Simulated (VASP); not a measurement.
Input:

```
CELL_PARAMETERS angstrom
      1.54558    -2.67701     0.00000
      1.54558     2.67701     0.00000
      0.00000     0.00000     5.07586
ATOMIC_POSITIONS crystal
  Si 0.66667 0.33333 0.49958
  Si 0.33333 0.66667 0.99958
  C  0.66667 0.33333 0.87542
  C  0.33333 0.66667 0.37542
```

These are PBE GGA, VASP's PBE PAW potentials (set 64) (plane waves; VASP) values and carry that method's errors. Numerical set-up: 600 eV cut-off, 12×12×6 Γ-centred mesh, Gaussian smearing of 0.050 eV, potentials Si C.

Each row applies one change to this cell, which was relaxed at other settings and keeps the small stress of the first row; at a fixed cut-off the stress holds a Pulay part, so it need not integrate to ΔE exactly. Stress is in GPa, positive when the cell is compressed; gaps are those on the k-mesh, and 0.00 means metallic.

```json
[
 {"change": "none", "ΔE (meV/atom)": "0.0", "σxx": "-0.04", "σyy": "-0.04", "σzz": "-0.34", "largest shear component, with its sign (GPa)": "0.00", "gap (eV)": "2.30"},
 {"change": "isotropic strain of +0.5 %", "ΔE (meV/atom)": "1.5", "σxx": "-3.16", "σyy": "-3.16", "σzz": "-3.37", "largest shear component, with its sign (GPa)": "0.00", "gap (eV)": "2.33"},
 {"change": "isotropic strain of -0.5 % with the ions relaxed", "ΔE (meV/atom)": "1.6", "σxx": "3.27", "σyy": "3.27", "σzz": "2.93", "largest shear component, with its sign (GPa)": "0.00", "gap (eV)": "2.27"},
 {"change": "isotropic strain of +1.0 %", "ΔE (meV/atom)": "6.1", "σxx": "-6.09", "σyy": "-6.09", "σzz": "-6.22", "largest shear component, with its sign (GPa)": "0.00", "gap (eV)": "2.35"},
 {"change": "isotropic strain of -1.0 % with the ions relaxed", "ΔE (meV/atom)": "6.5", "σxx": "6.81", "σyy": "6.81", "σzz": "6.40", "largest shear component, with its sign (GPa)": "0.00", "gap (eV)": "2.24"},
 {"change": "isotropic strain of +1.5 %", "ΔE (meV/atom)": "13.5", "σxx": "-8.82", "σyy": "-8.82", "σzz": "-8.88", "largest shear component, with its sign (GPa)": "0.00", "gap (eV)": "2.38"},
 {"change": "isotropic strain of -1.5 % with the ions relaxed", "ΔE (meV/atom)": "(withheld)", "σxx": "(withheld)", "σyy": "(withheld)", "σzz": "(withheld)", "largest shear component, with its sign (GPa)": "(withheld)", "gap (eV)": "(withheld)"},
 {"change": "isotropic strain of +2.0 % with the ions relaxed", "ΔE (meV/atom)": "23.7", "σxx": "-11.37", "σyy": "-11.37", "σzz": "-11.40", "largest shear component, with its sign (GPa)": "0.00", "gap (eV)": "2.41"},
 {"change": "isotropic strain of -2.0 % with the ions relaxed", "ΔE (meV/atom)": "(withheld)", "σxx": "(withheld)", "σyy": "(withheld)", "σzz": "(withheld)", "largest shear component, with its sign (GPa)": "(withheld)", "gap (eV)": "(withheld)"},
 {"change": "isotropic strain of +2.5 % with the ions relaxed", "ΔE (meV/atom)": "36.5", "σxx": "-13.76", "σyy": "-13.76", "σzz": "-13.74", "largest shear component, with its sign (GPa)": "0.00", "gap (eV)": "2.43"},
 {"change": "isotropic strain of -2.5 % with the ions relaxed", "ΔE (meV/atom)": "42.4", "σxx": "18.84", "σyy": "18.84", "σzz": "18.17", "largest shear component, with its sign (GPa)": "0.00", "gap (eV)": "2.15"},
 {"change": "isotropic strain of +3.0 % with the ions relaxed", "ΔE (meV/atom)": "51.7", "σxx": "-15.99", "σyy": "-15.99", "σzz": "-15.91", "largest shear component, with its sign (GPa)": "0.00", "gap (eV)": "2.46"},
 {"change": "isotropic strain of -3.0 % with the ions relaxed", "ΔE (meV/atom)": "61.9", "σxx": "23.36", "σyy": "23.36", "σzz": "22.60", "largest shear component, with its sign (GPa)": "0.00", "gap (eV)": "2.12"}
]
```

Q: Some entries are withheld; supply them.

A: 
- isotropic strain of -1.5 % with the ions relaxed, ΔE (meV/atom): 14.8
- isotropic strain of -1.5 % with the ions relaxed, σxx: 10.57
- isotropic strain of -1.5 % with the ions relaxed, σyy: 10.57
- isotropic strain of -1.5 % with the ions relaxed, σzz: 10.08
- isotropic strain of -1.5 % with the ions relaxed, largest shear component, with its sign (GPa): 0.00
- isotropic strain of -1.5 % with the ions relaxed, gap (eV): 2.21
- isotropic strain of -2.0 % with the ions relaxed, ΔE (meV/atom): 26.7
- isotropic strain of -2.0 % with the ions relaxed, σxx: 14.58
- isotropic strain of -2.0 % with the ions relaxed, σyy: 14.58
- isotropic strain of -2.0 % with the ions relaxed, σzz: 14.00
- isotropic strain of -2.0 % with the ions relaxed, largest shear component, with its sign (GPa): 0.00
- isotropic strain of -2.0 % with the ions relaxed, gap (eV): 2.18

Failed runs are left out, and for metals the shear rows, which the mesh's noise covers.

The compound is SiC in the wurtzite structure, the rare 2H polytype.
